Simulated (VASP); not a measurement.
# BaMn6GaSiAg2HN2 (an interface model) in VASP: single point with PBE

Aim: the single point of BaMn6GaSiAg2HN2 (an interface model) with PBE.

All numbers are computed with VASP 6.6.1; they aren't measurements. Logs are shortened: lines on timing, memory, paths and dates and some standing lists are left out, and cuts for length are marked.

### Step 1. The crystal as given

The cell holds a interface, 14 atoms: a = 4.178 Å, b = 4.676 Å, c = 11.699 Å, α = 90.12°, β = 90.15°, γ = 90.27°.

The cell was built by a generator and needn't be a form met in nature.

### Step 2. Single point, PBE

Input file INCAR:

```
SYSTEM = BaMn6GaSiAg2HN2
ALGO     = Fast           ! electronic algorithm
EDIFF    = 1E-7           ! SCF threshold, eV
ENCUT    = 520            ! plane-wave cutoff, eV
GGA      = PE             ! functional
ISIF     = 2              ! what is computed and relaxed
ISMEAR   = -1             ! smearing method
LASPH    = .True.         ! aspherical terms in the spheres
LCHARG   = .False.        ! write CHGCAR
LREAL    = .False.        ! projectors in reciprocal space
LWAVE    = .False.        ! write WAVECAR
NBANDS   = 82             ! bands
NELM     = 100            ! most SCF steps
PREC     = Accurate       ! precision mode
SIGMA    = 0.1            ! smearing width, eV
```

Input file KPOINTS:

```
Automatic mesh
0
Gamma
  4 4 2
  0.5 0 0
```

Input file POSCAR:

```
BaMn6GaSiAg2HN2
1.0
   -4.1781820000     -0.0097150000      0.0053230000
    0.0108460000      4.6757080000      0.0050720000
    0.0148380000     -0.0126640000    -11.6989280000
Ag N Mn Ba H Si Ga
2 2 6 1 1 1 1
Direct
    0.2273510000      0.1987560000      0.9127400000
    0.2244100000      0.2228130000      0.6374740000
    0.7275830000      0.7177560000      0.7948310000
    0.7289520000      0.7365530000      0.4926910000
    0.7263710000      0.2026990000      0.7824520000
    0.7343130000      0.2059960000      0.4915760000
    0.2013540000      0.6654410000      0.7731430000
    0.2398530000      0.6954450000      0.4849120000
    0.7629830000      0.7366530000      0.9243270000
    0.7637630000      0.6512930000      0.6431590000
    0.2673310000      0.7096300000      0.2382530000
    0.7879830000      0.8651540000      0.1043700000
    0.7914330000      0.2383750000      0.3547570000
    0.7452290000      0.1664360000      0.0923070000
```

Potentials or basis: VASP PAW PBE potentials, release 64 (Ag, N, Mn_pv, Ba_sv, H, Si, Ga_d).

On the command line:

```bash
$ cat potpaw_PBE.64/Ag/POTCAR potpaw_PBE.64/N/POTCAR potpaw_PBE.64/Mn_pv/POTCAR potpaw_PBE.64/Ba_sv/POTCAR potpaw_PBE.64/H/POTCAR potpaw_PBE.64/Si/POTCAR potpaw_PBE.64/Ga_d/POTCAR > POTCAR
$ mpirun -np 1 vasp_std > vasp.out
```

OUTCAR:

```text
SYSTEM = BaMn6GaSiAg2HN2
   EDIFF = 1E-7
   ENCUT = 520
   GGA = PE
   ISIF = 2
   ISMEAR = -1
   LASPH = .True.
   LREAL = .False.
   NELM = 100
   PREC = Accurate

 ion  position               nearest neighbor table
   1  0.227  0.199  0.913-   5 2.59   5 2.59   7 2.73   9 2.90  14 2.92   7 2.98  14 3.02   9 3.12
                             9 3.19   2 3.22   9 3.36
   2  0.224  0.223  0.637-   7 2.61   6 2.66   5 2.69   5 2.70   6 2.73  10 2.79   8 2.84  10 3.01
                             8 3.04   7 3.06   1 3.22  10 3.29
   3  0.728  0.718  0.795-   9 1.52  10 1.81   7 2.01   7 2.22   5 2.27   5 2.41
   4  0.729  0.737  0.493-  10 1.81   8 2.05   8 2.15   6 2.20
   5  0.726  0.203  0.782-   3 2.27   3 2.41   1 2.59   1 2.59  10 2.66   2 2.69   2 2.70   9 2.75
                             7 2.93   9 3.00  10 3.05   7 3.09
   6  0.734  0.206  0.492-  13 1.63   4 2.20   2 2.66  10 2.73   2 2.73   8 3.09   8 3.11  10 3.15
                             8 3.15
   7  0.201  0.665  0.773-   3 2.01   3 2.22  10 2.38   9 2.57   2 2.61   1 2.73  10 2.80   5 2.93
                             9 2.95   1 2.98   2 3.06   5 3.09
   8  0.240  0.695  0.485-   4 2.05   4 2.15  10 2.73   2 2.84  10 2.87  11 2.89   2 3.04   6 3.09
                             6 3.11   6 3.15
   9  0.763  0.737  0.924-   3 1.52   7 2.57   5 2.75  14 2.81   1 2.90   7 2.95   5 3.00   1 3.12
                             1 3.19   1 3.36
  10  0.764  0.651  0.643-   3 1.81   4 1.81   7 2.38   5 2.66   8 2.73   6 2.73   2 2.79   7 2.80
                             8 2.87   2 3.01   5 3.05   6 3.15   2 3.29
  11  0.267  0.710  0.238-  12 2.64  12 2.78   8 2.89  13 3.26  14 3.38  13 3.40  13 3.46  14 3.50
                            13 3.56  14 3.66  14 3.75
  12  0.788  0.865  0.104-  14 1.43  11 2.64  11 2.78
  13  0.791  0.238  0.355-   6 1.63  11 3.26  11 3.40  11 3.46  11 3.56
  14  0.745  0.166  0.092-  12 1.43   9 2.81   1 2.92   1 3.02  11 3.38  11 3.50  11 3.66  11 3.75

  LATTYP: Found a triclinic cell.
 ALAT       =     4.1781966853
 B/A-ratio  =     1.5042359315
 C/A-ratio  =     2.7999984551
 COS(alpha) =     0.0000782974
 COS(beta)  =     0.0025397910
 COS(gamma) =     0.6682437979

  Lattice vectors:

 A1 = (  -4.1781820000,  -0.0097150000,   0.0053230000)
 A2 = (  -4.1890280000,  -4.6854230000,   0.0002510000)
 A3 = (  -0.0148380000,   0.0126640000,  11.6989280000)

Analysis of symmetry for initial positions (statically):
=====================================================================
 Subroutine PRICEL returns:
 Original cell was already a primitive cell.

 Routine SETGRP: Setting up the symmetry group for a
 triclinic supercell.

 Subroutine GETGRP returns: Found  1 space group operations
 (whereof  1 operations were pure point group operations)
 out of a pool of  2 trial point group operations.

The static configuration has the point symmetry C_1 .

Analysis of symmetry for dynamics (positions and initial velocities):
=====================================================================
 Subroutine PRICEL returns:
 Original cell was already a primitive cell.

 Routine SETGRP: Setting up the symmetry group for a
 triclinic supercell.

 Subroutine GETGRP returns: Found  1 space group operations
 (whereof  1 operations were pure point group operations)
 out of a pool of  2 trial point group operations.

The dynamic configuration has the point symmetry C_1 .

 Subroutine INISYM returns: Found  1 space group operations
 (whereof  1 operations are pure point group operations),
 and found     1 'primitive' translations

----------------------------------------------------------------------------------------

                                     Primitive cell

  volume of cell :     228.5479

  direct lattice vectors                    reciprocal lattice vectors
    -4.178182000 -0.009715000  0.005323000    -0.239340224  0.000555515 -0.000304162
     0.010846000  4.675708000  0.005072000    -0.000497587  0.213872760 -0.000232147
     0.014838000 -0.012664000-11.698928000    -0.000109115  0.000092976 -0.085478156

  length of vectors
     4.178196685  4.675723330 11.698944264     0.239341062  0.213873465  0.085478277

  position of ions in fractional coordinates (direct lattice)
     0.227351000  0.198756000  0.912740000
     0.224410000  0.222813000  0.637474000
     0.727583000  0.717756000  0.794831000
[... 43 lines left out ...]

  Length of vectors
     0.059835265  0.053468366  0.042739138

  Shift w.r.t. Gamma in fractional coordinates (k-lattice)
     0.500000000  0.000000000  0.000000000

 Subroutine IBZKPT returns following result:
 ===========================================

 Found     16 irreducible k-points:

 Following reciprocal coordinates:
            Coordinates               Weight
  0.125000  0.000000  0.000000      2.000000
  0.375000  0.000000 -0.000000      2.000000
  0.125000  0.250000  0.000000      2.000000
  0.375000  0.250000  0.000000      2.000000
 -0.375000  0.250000 -0.000000      2.000000
 -0.125000  0.250000  0.000000      2.000000
[... 8 lines left out ...]
  0.125000  0.500000  0.500000      2.000000
  0.375000  0.500000  0.500000      2.000000
   k-points           NKPTS =     16   k-points in BZ     NKDIM =     16   number of bands    NBANDS=     82
   number of dos      NEDOS =    301   number of ions     NIONS =     14
   total plane-waves  NPLWV = 103680
   dimension x,y,z NGX =    32 NGY =   36 NGZ =   90
   dimension x,y,z NGXF=    64 NGYF=   72 NGZF=  180
   ions per type =               2   2   6   1   1   1   1
   NGX,Y,Z   is equivalent  to a cutoff of  12.73, 12.80, 12.79 a.u.
   NGXF,Y,Z  is equivalent  to a cutoff of  25.46, 25.60, 25.58 a.u.
 SYSTEM =  BaMn6GaSiAg2HN2
   PREC   = accura    normal or accurate (medium, high low for compatibility)
   ISTART =      0    job   : 0-new  1-cont  2-samecut
   ICHARG =      2    charge: 1-file 2-atom 10-const
   ISPIN  =      1    spin polarized calculation?
   LNONCOLLINEAR =      F non collinear calculations
   LSORBIT =      F    spin-orbit coupling
   LASPH  =      T    aspherical Exc in radial PAW
   ENCUT  =  520.0 eV  38.22 Ry    6.18 a.u.   7.77  8.69 21.75*2*pi/ulx,y,z
   NELM   =    100;   NELMIN=  2; NELMDL= -5     # of ELM steps
   EDIFF  = 0.1E-06   stopping-criterion for ELM
   LREAL  =      F    real-space projection
   EDIFFG = 0.1E-05   stopping-criterion for IOM
   NSW    =      0    number of steps for IOM
   IBRION =     -1    ionic relax: 0-MD 1-quasi-New 2-CG
   NFREE  =      0    steps in history (QN), initial steepest desc. (CG)
   ISIF   =      2    stress and relaxation
   ISYM   =      2    0-nonsym 1-usesym 2-fastsym
   POTIM  = 0.5000    time-step for ionic-motion
   TEBEG  =    0.0;   TEEND  =   0.0 temperature during run
   PSTRESS=    0.0 pullay stress
   NELECT =     138.0000    total number of electrons
   NUPDOWN=      -1.0000    fix difference up-down
   EMIN   =  10.00;   EMAX   =-10.00  energy-range for DOS
   EFERMI =   0.00;   METHOD = LEGACY
   ISMEAR =    -1;   SIGMA  =   0.10  broadening in eV -4-tet -1-fermi 0-gaus
   EFERMI_NEDOS =   21; number of points for ismear=-14 and -15
   IALGO  =     68    algorithm
   IMIX   =      4    mixing-type and parameters
     AMIX     =   0.40;   BMIX     =  1.00
     AMIX_MAG =   1.60;   BMIX_MAG =  1.00
  volume/ion in A,a.u.               =      16.32       110.17
  Fermi-wavevector in a.u.,A,eV,Ry     =   1.383701  2.614815 26.050084  1.914627
  Thomas-Fermi vector in A             =   2.508274
   LORBIT       =      0    0 simple, 1 ext, 2 COOP (PROOUT), +10 PAW based schemes
   GGA     = PE    functional components
   LHFCALC =     F    Hartree Fock is set to
   AEXX    =    0.0000 exact exchange contribution
   IVDW    =     0    specifies the selected vdW correction
   LEPSILON=     F    determine dielectric tensor
   LRPA    =     F    only Hartree local field effects (RPA)
 non-spin polarized calculation
 RMM-DIIS sequential band-by-band and
  energy-cutoff  :      520.00
  volume of cell :      228.55
 maximum number of plane-waves:      6168
   NGX = 15   NGY = 17   NGZ = 43

 number of electron     137.9999969 magnetization

 Free energy of the ion-electron system (eV)
  ---------------------------------------------------
  ext. energy  EPLUGINS =         0.00000000
  ---------------------------------------------------
  free energy    TOTEN  =       -76.49047159 eV

  energy without entropy =      -75.64301731  energy(sigma->0) =      -76.06674445

 E-fermi :   5.7335     XC(G=0): -10.8719

 val. band max:        5.7326668266   @ k =   0.3750   0.2500   0.0000
 cond. band min:       5.7398894098   @ k =   0.1250   0.2500   0.5000
 fundamental gap:      0.0072225833
 Fermi energy:         5.7335041507

 k-point     1 :       0.1250    0.0000    0.0000
  band No.  band energies     occupation
      1     -43.0100      2.00000
      2     -42.7871      2.00000
      3     -42.4741      2.00000
      4     -42.3953      2.00000
      5     -42.3144      2.00000
      6     -42.2599      2.00000
[... 1333 lines left out ...]
     80       6.9290      0.00001
     81       7.0663      0.00000
 [bands above 81 left out]

------------------------ aborting loop because EDIFF is reached ----------------------------------------

  FORCE on cell =-STRESS in cart. coord.  units (eV):
  Direction    XX          YY          ZZ          XY          YZ          ZX
  --------------------------------------------------------------------------------------
  -------------------------------------------------------------------------------------
  Total      -17.2774260    -15.4341220     37.3657368      0.1824946      3.6846182     -4.9862244
  in kB     -121.1190280   -108.1970116    261.9430541      1.2793325     25.8300847    -34.9546662
  external PRESSURE =      10.8756715 kB  Pullay stress =       0.0000000 kB

 VOLUME and BASIS-vectors are now :
 -----------------------------------------------------------------------------
  energy-cutoff  :      520.00
  volume of cell :      228.55
      direct lattice vectors                 reciprocal lattice vectors
    -4.178182000 -0.009715000  0.005323000    -0.239340224  0.000555515 -0.000304162
     0.010846000  4.675708000  0.005072000    -0.000497587  0.213872760 -0.000232147
     0.014838000 -0.012664000-11.698928000    -0.000109115  0.000092976 -0.085478156

 POSITION                                       TOTAL-FORCE (eV/Angst)
 -----------------------------------------------------------------------------------
     -0.93421      0.91556    -10.67586        -0.164277     -0.167657     -1.242184
     -0.92575      1.03156     -7.45544        -0.265726     -0.614619      0.479007
     -3.02040      3.33888     -9.29116         1.191642     -0.030788      6.913286
     -3.03039      3.43059     -5.75634         0.391541      0.531092     -0.096423
     -3.02110      0.93080     -9.14896         0.001613      0.118407      0.215950
     -3.05857      0.94982     -5.74596         3.281616     -2.903769    -19.430497
     -0.82260      3.09966     -9.04050        -0.374472      0.559140     -0.232337
     -0.98741      3.24323     -5.66815         0.110972      0.141676     -1.907826
     -3.16618      3.42526    -10.80584        -0.660365      0.186773     -7.555571
     -3.17453      3.02969     -7.51690        -0.091953     -0.188703      0.995478
     -1.10573      3.31241     -2.78228        -0.396712     -0.097538      0.763981
     -3.28140      4.03623     -1.21243        -0.317262     -3.775765     -0.130387
     -3.29890      1.10239     -4.14485        -3.179212      1.874190     19.945878
     -3.11053      0.76980     -1.07508         0.472594      4.367559      1.281646
 -----------------------------------------------------------------------------------
    total drift:                                0.002209     -0.003458     -0.003675

  FREE ENERGIE OF THE ION-ELECTRON SYSTEM (eV)
  ---------------------------------------------------
  free  energy   TOTEN  =       -76.4904715858 eV

  energy  without entropy=      -75.6430173101  energy(sigma->0) =      -76.06674445
```

Wall time 14 min (1 thread of Intel Xeon Platinum 8488C (Sapphire Rapids), shared host); peak memory 0.51 GiB.

Results:

```
Free energy            : -76.4905 eV
Pressure               : 1.1 GPa
Largest force          : 20.284 eV/Å
Band gap on the k mesh : none (metal or under the smearing width)
```

Forces on the atoms (eV/Å):
```
Ag   -0.164  -0.168  -1.242
Ag   -0.266  -0.615   0.479
N     1.192  -0.031   6.913
N     0.392   0.531  -0.096
Mn    0.002   0.118   0.216
Mn    3.282  -2.904 -19.430
Mn   -0.374   0.559  -0.232
Mn    0.111   0.142  -1.908
Mn   -0.660   0.187  -7.556
Mn   -0.092  -0.189   0.995
Ba   -0.397  -0.098   0.764
H    -0.317  -3.776  -0.130
Si   -3.179   1.874  19.946
Ga    0.473   4.368   1.282
```

Stress tensor (GPa, compression positive):
```
-12.11   0.13  -3.50
  0.13 -10.82   2.58
 -3.50   2.58  26.19
```

Levels at points of the mesh, in eV from the Fermi level:
```
           k point  band 67  band 68  band 69  band 70  band 71  band 72
(0.12, 0.00, 0.00)    -0.14    -0.04     0.02     0.07     0.16     0.19
```

Caveat: the k mesh is coarse (spacing up to 0.38 Å⁻¹), so the values aren't converged; the run has no spin polarisation.
